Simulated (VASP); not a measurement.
Output of a VASP run:

OSZICAR:
```
...
DAV:   7    -0.213151564167E+02   -0.84039E-05   -0.45874E-06   656   0.256E-02    0.139E-03
DAV:   8    -0.213151560061E+02    0.41062E-06   -0.55215E-07   544   0.891E-03
   6 F= -.21315156E+02 E0= -.21315156E+02  d E =-.456251E-03
       N       E                     dE             d eps       ncg     rms          rms(c)
DAV:   1    -0.213165614837E+02   -0.14051E-02   -0.11328E-01   648   0.257E+00    0.220E-01
DAV:   2    -0.213159087653E+02    0.65272E-03   -0.24066E-03   696   0.462E-01    0.110E-01
DAV:   3    -0.213155749667E+02    0.33380E-03   -0.83677E-04   708   0.264E-01    0.393E-02
DAV:   4    -0.213156197563E+02   -0.44790E-04   -0.31202E-04   648   0.185E-01    0.282E-02
DAV:   5    -0.213155768121E+02    0.42944E-04   -0.76696E-05   656   0.105E-01    0.157E-02
DAV:   6    -0.213155547703E+02    0.22042E-04   -0.65790E-05   652   0.908E-02    0.794E-03
DAV:   7    -0.213155896768E+02   -0.34906E-04   -0.19179E-05   656   0.527E-02    0.277E-03
DAV:   8    -0.213155880466E+02    0.16302E-05   -0.23763E-06   668   0.182E-02    0.984E-04
DAV:   9    -0.213155897189E+02   -0.16722E-05   -0.12621E-06   456   0.130E-02    0.460E-04
DAV:  10    -0.213155901397E+02   -0.42081E-06   -0.23880E-07   440   0.595E-03
   7 F= -.21315590E+02 E0= -.21315590E+02  d E =-.890384E-03
       N       E                     dE             d eps       ncg     rms          rms(c)
DAV:   1    -0.213200185197E+02   -0.44288E-02   -0.45589E-01   648   0.516E+00    0.442E-01
DAV:   2    -0.213173506823E+02    0.26678E-02   -0.97114E-03   704   0.925E-01    0.221E-01
DAV:   3    -0.213160398053E+02    0.13109E-02   -0.32892E-03   708   0.525E-01    0.787E-02
DAV:   4    -0.213161734466E+02   -0.13364E-03   -0.12825E-03   648   0.376E-01    0.572E-02
DAV:   5    -0.213160300302E+02    0.14342E-03   -0.29739E-04   648   0.209E-01    0.327E-02
DAV:   6    -0.213159319567E+02    0.98073E-04   -0.25089E-04   648   0.178E-01    0.162E-02
DAV:   7    -0.213160722750E+02   -0.14032E-03   -0.80320E-05   656   0.109E-01    0.552E-03
DAV:   8    -0.213160658157E+02    0.64594E-05   -0.96426E-06   756   0.363E-02    0.213E-03
DAV:   9    -0.213160722265E+02   -0.64108E-05   -0.51060E-06   672   0.268E-02    0.114E-03
DAV:  10    -0.213160740317E+02   -0.18052E-05   -0.79978E-07   448   0.112E-02    0.682E-04
DAV:  11    -0.213160739052E+02    0.12653E-06   -0.11201E-07   360   0.404E-03
   8 F= -.21316074E+02 E0= -.21316074E+02  d E =-.137415E-02
       N       E                     dE             d eps       ncg     rms          rms(c)
DAV:   1    -0.213169271352E+02   -0.85310E-03   -0.92224E-02   648   0.232E+00    0.199E-01
DAV:   2    -0.213163899972E+02    0.53714E-03   -0.19481E-03   712   0.415E-01    0.996E-02
DAV:   3    -0.213161094258E+02    0.28057E-03   -0.68356E-04   696   0.237E-01    0.355E-02
DAV:   4    -0.213161487712E+02   -0.39345E-04   -0.25978E-04   648   0.169E-01    0.258E-02
DAV:   5    -0.213161101860E+02    0.38585E-04   -0.63524E-05   648   0.957E-02    0.144E-02
DAV:   6    -0.213160927013E+02    0.17485E-04   -0.52660E-05   648   0.814E-02    0.709E-03
DAV:   7    -0.213161204920E+02   -0.27791E-04   -0.15015E-05   656   0.468E-02    0.258E-03
DAV:   8    -0.213161192719E+02    0.12201E-05   -0.18544E-06   556   0.164E-02    0.874E-04
DAV:   9    -0.213161205696E+02   -0.12977E-05   -0.10408E-06   460   0.114E-02    0.405E-04
DAV:  10    -0.213161209128E+02   -0.34322E-06   -0.18147E-07   440   0.523E-03
   9 F= -.21316121E+02 E0= -.21316121E+02  d E =-.142116E-02
```

OUTCAR:
```
------------------------ aborting loop because EDIFF is reached ----------------------------------------
  FORCE on cell =-STRESS in cart. coord.  units (eV):
  Direction    XX          YY          ZZ          XY          YZ          ZX
  --------------------------------------------------------------------------------------
  Total        0.0087695      0.0224989      0.0144209      0.0000000      0.0000000      0.0000000
  in kB        0.1883277      0.4831684      0.3096909      0.0000000      0.0000000      0.0000000
  external PRESSURE =       0.3270623 kB  Pullay stress =       0.0000000 kB
  volume of cell :       74.61
      direct lattice vectors                 reciprocal lattice vectors
     2.924476700 -2.473212061  0.000000000     0.170970759 -0.202166247  0.000000000
     2.924476700  2.473212061  0.000000000     0.170970759  0.202166247  0.000000000
     0.000000000  0.000000000  5.157433518     0.000000000  0.000000000  0.193894889
 POSITION                                       TOTAL-FORCE (eV/Angst)
 -----------------------------------------------------------------------------------
      2.92448     -2.17107      0.90462         0.000000     -0.003170      0.009931
      2.92448      2.17107      3.48333         0.000000      0.003170      0.009931
      2.92448     -1.26271      5.12958         0.000000      0.012184     -0.009931
      2.92448      1.26271      2.55086         0.000000     -0.012184     -0.009931
 -----------------------------------------------------------------------------------
    total drift:                                0.000000      0.000000     -0.000312
  FREE ENERGIE OF THE ION-ELECTRON SYSTEM (eV)
  ---------------------------------------------------
  free  energy   TOTEN  =       -21.3161209128 eV

  energy  without entropy=      -21.3161209128  energy(sigma->0) =      -21.31612091

 reached required accuracy - stopping structural energy minimisation
```
(Selected blocks of OUTCAR.)

**POSCAR**
```
HCl
1
    2.9864559590    -2.4837420617     0.0000000000
    2.9864559590     2.4837420617     0.0000000000
    0.0000000000     0.0000000000     5.0926887250
H Cl
2 2
Direct
  0.9424863718   0.0575136282   0.1754888769
  0.0575136282   0.9424863718   0.6754888769
  0.7565870422   0.2434129578   0.9945111231
  0.2434129578   0.7565870422   0.4945111231
```

**Question.** Reconstruct the remaining input files.

**Answer.** One answer among several that fit: the input of the run itself, r2SCAN meta-GGA, plane waves, VASP's PBE PAW potentials (set 64).

INCAR:
```
SYSTEM = HCl
PREC = Accurate
ENCUT = 400
EDIFF = 1E-6
NELM = 100
ALGO = Normal
LREAL = .FALSE.
LASPH = .TRUE.
ISMEAR = 0
SIGMA = 0.05
METAGGA = R2SCAN
LMIXTAU = .TRUE.
LWAVE = .FALSE.
LCHARG = .FALSE.
IBRION = 2
ISIF = 3
NSW = 60
EDIFFG = -0.02
```

File KPOINTS:
```
Automatic mesh
0
Gamma
5 5 4
0 0 0
```

POTCAR, in this order: H Cl (PBE.64 set). Program: vasp_std.

The structure comes from a measured HCl entry (Cmc2_1) of the Crystallography Open Database, whose conditions weren't checked. This run relaxes it. Symmetry was kept, so distortions that lower it aren't found. The start is the result of an earlier pass.
